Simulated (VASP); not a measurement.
# Li2AlPtC (a cell with a defect) in VASP: notebook, part 2 of 2

VASP 6.6.1. Earlier steps stand in the parts before.

## 4. Single point, PBE

This run uses another cell than the first one, of 12.74 Å³/atom, 0.971 times its volume.

File INCAR:

```
SYSTEM = Li2AlPtC
  PREC = Accurate
  ENCUT = 520
  EDIFF = 1E-7
  ISMEAR = 1
  SIGMA = 0.15
  LREAL = .FALSE.
  LASPH = .TRUE.
  NELM = 100
  ALGO = Fast
  ISIF = 2
  LWAVE = .FALSE.
  LCHARG = .TRUE.
  GGA = PE
  LELF = .TRUE.
  LVHAR = .TRUE.
  NBANDS = 20
```

File KPOINTS:

```
regular mesh
0
G
  4 4 4
  0 0 0
```

File POSCAR:

```
Li2AlPtC
1.0
    0.0290070000      3.0939640000      3.1039420000
    3.1237020000     -0.0235240000      3.1564730000
    3.2099790000      3.2327730000     -0.1098010000
Al Li Pt C
1 2 1 1
Direct
    0.8291729916      1.1014239142      0.0408622908
    0.4375875868      0.6825677440      0.3192424841
    0.0623975392      0.3198628695      0.3643487229
    0.7884125147      0.7481008756      0.6844375981
    0.3116672789      0.2465351299      0.8486866079
```

Potentials or basis: VASP PAW PBE potentials, release 64 (Al, Li_sv, Pt, C).

Run with:

```sh
> cat potpaw_PBE.64/Al/POTCAR potpaw_PBE.64/Li_sv/POTCAR potpaw_PBE.64/Pt/POTCAR potpaw_PBE.64/C/POTCAR > POTCAR
> mpirun -np 1 vasp_std > vasp.out
```

OUTCAR:

```text
SYSTEM = Li2AlPtC
   PREC = Accurate
   ENCUT = 520
   EDIFF = 1E-7
   ISMEAR = 1
   LREAL = .FALSE.
   LASPH = .TRUE.
   NELM = 100
   ISIF = 2
   GGA = PE

 ion  position               nearest neighbor table
   1  0.829  0.101  0.041-   5 2.16   4 2.50   5 2.50   4 2.55   3 2.56   2 2.62   3 2.76   2 2.78
                             3 2.83   4 2.85   2 2.87   3 2.88
   2  0.438  0.683  0.319-   5 2.28   3 2.43   4 2.44   4 2.47   3 2.51   1 2.62   1 2.78   1 2.87
                             4 2.94
   3  0.062  0.320  0.364-   5 2.16   4 2.41   2 2.43   2 2.51   1 2.56   1 2.76   4 2.80   1 2.83
                             1 2.88
   4  0.788  0.748  0.684-   5 2.28   5 2.39   3 2.41   2 2.44   2 2.47   1 2.50   1 2.55   3 2.80
                             1 2.85   2 2.94
   5  0.312  0.247  0.849-   3 2.16   1 2.16   4 2.28   2 2.28   4 2.39   1 2.50

  Warning from LATTYP: Got some problem with cell dimensions!
  Tried to take original basis but could not verify dimensions!
  LATTYP: Found a triclinic cell.
 ALAT       =     7.5691272913
 B/A-ratio  =     0.5803866434
 C/A-ratio  =     0.6020595198
 COS(alpha) =     0.0074924287
 COS(beta)  =     0.2871414628
 COS(gamma) =     0.8628587886

  Lattice vectors:

 A1 = (   3.0656880000,  -6.2114520000,  -3.0514110000)
 A2 = (   3.0946950000,  -3.1174880000,   0.0525310000)
 A3 = (  -3.2099790000,  -3.2327730000,   0.1098010000)

Analysis of symmetry for initial positions (statically):
=====================================================================
 Subroutine PRICEL returns:
 Original cell was already a primitive cell.

 Routine SETGRP: Setting up the symmetry group for a
 triclinic supercell.

 Subroutine GETGRP returns: Found  1 space group operations
 (whereof  1 operations were pure point group operations)
 out of a pool of  2 trial point group operations.

The static configuration has the point symmetry C_1 .

Analysis of symmetry for dynamics (positions and initial velocities):
=====================================================================
 Subroutine PRICEL returns:
 Original cell was already a primitive cell.

 Routine SETGRP: Setting up the symmetry group for a
 triclinic supercell.

 Subroutine GETGRP returns: Found  1 space group operations
 (whereof  1 operations were pure point group operations)
 out of a pool of  2 trial point group operations.

The dynamic configuration has the point symmetry C_1 .

 Subroutine INISYM returns: Found  1 space group operations
 (whereof  1 operations are pure point group operations),
 and found     1 'primitive' translations

----------------------------------------------------------------------------------------

                                     Primitive cell

  volume of cell :      63.6926

  direct lattice vectors                    reciprocal lattice vectors
     0.029007000  3.093964000  3.103942000    -0.160168867  0.164464810  0.159731663
     3.123702000 -0.023524000  3.156473000     0.162876912 -0.156482349  0.154457198
     3.209979000  3.232773000 -0.109801000     0.154476737  0.150790268 -0.151749153

  length of vectors
     4.382683034  4.440877094  4.557065142     0.279672923  0.273628653  0.263872266

[... 43 lines left out ...]
  0.000000  0.000000  0.000000      1.000000
  0.250000 -0.000000 -0.000000      2.000000
  0.500000 -0.000000 -0.000000      1.000000
  0.000000  0.250000  0.000000      2.000000
  0.250000  0.250000 -0.000000      2.000000
  0.500000  0.250000 -0.000000      2.000000
[... 16 lines left out ...]
  0.000000 -0.250000  0.250000      2.000000
  0.250000 -0.250000  0.250000      2.000000
 [... further k-points ...]
   k-points           NKPTS =     36   k-points in BZ     NKDIM =     36   number of bands    NBANDS=     20
   number of dos      NEDOS =    301   number of ions     NIONS =      5
   total plane-waves  NPLWV =  46656
   dimension x,y,z NGX =    36 NGY =   36 NGZ =   36
   dimension x,y,z NGXF=    72 NGYF=   72 NGZF=   72
   ions per type =               1   2   1   1
   NGX,Y,Z   is equivalent  to a cutoff of  13.66, 13.48, 13.13 a.u.
   NGXF,Y,Z  is equivalent  to a cutoff of  27.31, 26.95, 26.27 a.u.
 SYSTEM =  Li2AlPtC
   PREC   = accura    normal or accurate (medium, high low for compatibility)
   ISTART =      0    job   : 0-new  1-cont  2-samecut
   ICHARG =      2    charge: 1-file 2-atom 10-const
   ISPIN  =      1    spin polarized calculation?
   LNONCOLLINEAR =      F non collinear calculations
   LSORBIT =      F    spin-orbit coupling
   LASPH  =      T    aspherical Exc in radial PAW
   ENCUT  =  520.0 eV  38.22 Ry    6.18 a.u.   8.15  8.26  8.47*2*pi/ulx,y,z
   NELM   =    100;   NELMIN=  2; NELMDL= -5     # of ELM steps
   EDIFF  = 0.1E-06   stopping-criterion for ELM
   LREAL  =      F    real-space projection
   EDIFFG = 0.1E-05   stopping-criterion for IOM
   NSW    =      0    number of steps for IOM
   IBRION =     -1    ionic relax: 0-MD 1-quasi-New 2-CG
   NFREE  =      0    steps in history (QN), initial steepest desc. (CG)
   ISIF   =      2    stress and relaxation
   ISYM   =      2    0-nonsym 1-usesym 2-fastsym
   POTIM  = 0.5000    time-step for ionic-motion
   TEBEG  =    0.0;   TEEND  =   0.0 temperature during run
   PSTRESS=    0.0 pullay stress
   NELECT =      23.0000    total number of electrons
   NUPDOWN=      -1.0000    fix difference up-down
   EMIN   =  10.00;   EMAX   =-10.00  energy-range for DOS
   EFERMI =   0.00;   METHOD = LEGACY
   ISMEAR =     1;   SIGMA  =   0.15  broadening in eV -4-tet -1-fermi 0-gaus
   EFERMI_NEDOS =   21; number of points for ismear=-14 and -15
   IALGO  =     68    algorithm
   IMIX   =      4    mixing-type and parameters
     AMIX     =   0.40;   BMIX     =  1.00
     AMIX_MAG =   1.60;   BMIX_MAG =  1.00
  volume/ion in A,a.u.               =      12.74        85.96
  Fermi-wavevector in a.u.,A,eV,Ry     =   1.165792  2.203027 18.491280  1.359071
  Thomas-Fermi vector in A             =   2.302313
   LORBIT       =      0    0 simple, 1 ext, 2 COOP (PROOUT), +10 PAW based schemes
   GGA     = PE    functional components
   LHFCALC =     F    Hartree Fock is set to
   AEXX    =    0.0000 exact exchange contribution
   IVDW    =     0    specifies the selected vdW correction
   LEPSILON=     F    determine dielectric tensor
   LRPA    =     F    only Hartree local field effects (RPA)
 non-spin polarized calculation
 RMM-DIIS sequential band-by-band and
 Methfessel and Paxton  Order N= 1 SIGMA  =   0.15
  energy-cutoff  :      520.00
  volume of cell :       63.69
 maximum number of plane-waves:      1734
 NGX is ok and might be reduce to    36
   NGX = 17   NGY = 17   NGZ = 17

 number of electron      22.9999997 magnetization

 Free energy of the ion-electron system (eV)
  ---------------------------------------------------
  ext. energy  EPLUGINS =         0.00000000
  ---------------------------------------------------
  free energy    TOTEN  =       -22.17561312 eV

  energy without entropy =      -22.17387661  energy(sigma->0) =      -22.17503428

 E-fermi :   6.1293     XC(G=0): -10.4627

 val. band max:        6.1093552848   @ k =   0.5000  -0.2500   0.2500
 cond. band min:       6.1640009055   @ k =   0.0000   0.0000   0.2500
 fundamental gap:      0.0546456207
 Fermi energy:         6.1292706612

 k-point     1 :       0.0000    0.0000    0.0000
  band No.  band energies     occupation
      1     -39.6198      2.00000
      2     -39.4287      2.00000
      3      -5.2966      2.00000
      4       0.4409      2.00000
      5       1.3389      2.00000
      6       1.9063      2.00000
[... 541 lines left out ...]
     19      15.2813      0.00000
     20      15.7619      0.00000

 [... further k-points ...]

------------------------ aborting loop because EDIFF is reached ----------------------------------------

  FORCE on cell =-STRESS in cart. coord.  units (eV):
  Direction    XX          YY          ZZ          XY          YZ          ZX
  --------------------------------------------------------------------------------------
  -------------------------------------------------------------------------------------
  Total        1.7133202     -6.6541653      1.2034896      0.0593033     -0.8533421     -1.0707585
  in kB       43.0982752   -167.3843815     30.2735737      1.4917636    -21.4656728    -26.9347445
  external PRESSURE =     -31.3375109 kB  Pullay stress =       0.0000000 kB

 VOLUME and BASIS-vectors are now :
 -----------------------------------------------------------------------------
  energy-cutoff  :      520.00
  volume of cell :       63.69
      direct lattice vectors                 reciprocal lattice vectors
     0.029007000  3.093964000  3.103942000    -0.160168867  0.164464810  0.159731663
     3.123702000 -0.023524000  3.156473000     0.162876912 -0.156482349  0.154457198
     3.209979000  3.232773000 -0.109801000     0.154476737  0.150790268 -0.151749153

 POSITION                                       TOTAL-FORCE (eV/Angst)
 -----------------------------------------------------------------------------------
      0.47204      2.69514      2.88936        -0.673542      0.089069     -0.044075
      3.16959      2.36986      3.47770         0.429633      0.211885     -0.335977
      2.17052      1.36339      1.16331        -0.781337     -0.069205      0.227968
      4.55674      4.63435      4.73340         1.648930      0.142207      0.680967
      3.50341      3.70210      1.65239        -0.623684     -0.373956     -0.528882
 -----------------------------------------------------------------------------------
    total drift:                               -0.000048     -0.000420      0.000174

  FREE ENERGIE OF THE ION-ELECTRON SYSTEM (eV)
  ---------------------------------------------------
  free  energy   TOTEN  =       -22.1756131180 eV

  energy  without entropy=      -22.1738766055  energy(sigma->0) =      -22.17503428
```

Wall time 69 s (1 thread of Intel Xeon 6975P-C (Granite Rapids), shared host); peak memory 0.24 GiB.

Results:

| Property | Result |
| --- | --- |
| Free energy | -22.1756 eV |
| Largest force | 1.790 eV/Å |
| Band gap on the k mesh | none (metal or under the smearing width) |

Forces in eV/Å, atoms in the order of the input:
```
Al  -0.674  0.089 -0.044
Li   0.430  0.212 -0.336
Li  -0.781 -0.069  0.228
Pt   1.649  0.142  0.681
C   -0.624 -0.374 -0.529
```

Caveat: the k mesh is coarse (spacing up to 0.44 Å⁻¹), so the values aren't converged; the cutoff is under 1.25 times the usual one of these potentials, so pressure, stress and relaxed cells hold a basis-set (Pulay) error. Spin-orbit coupling is left out, which matters for the levels of Pt.

## 5. Overview

| cell | gap on the mesh (eV) | largest force (eV/Å) |
| --- | --- | --- |
| P1, 13.12 Å³/atom | none | 3.05 |
| P1, 12.95 Å³/atom | none | 2.52 |
| P1, 12.74 Å³/atom | none | 1.79 |

Alike in all rows: task single point; level PBE; potentials or basis VASP PAW PBE potentials, release 64 (Al, Li_sv, Pt, C); no spin polarisation; k mesh 4 × 4 × 4; cutoff (eV) 520; smearing methfessel-paxton 0.15 eV; the mesh is coarse, so values aren't converged.

Caveats: all runs use coarse meshes; the cutoff is under 1.25 times the usual one of these potentials, so pressure, stress and relaxed cells hold a basis-set (Pulay) error.

Total energies depend on the potentials used, so only differences within one code and one set of settings carry meaning.
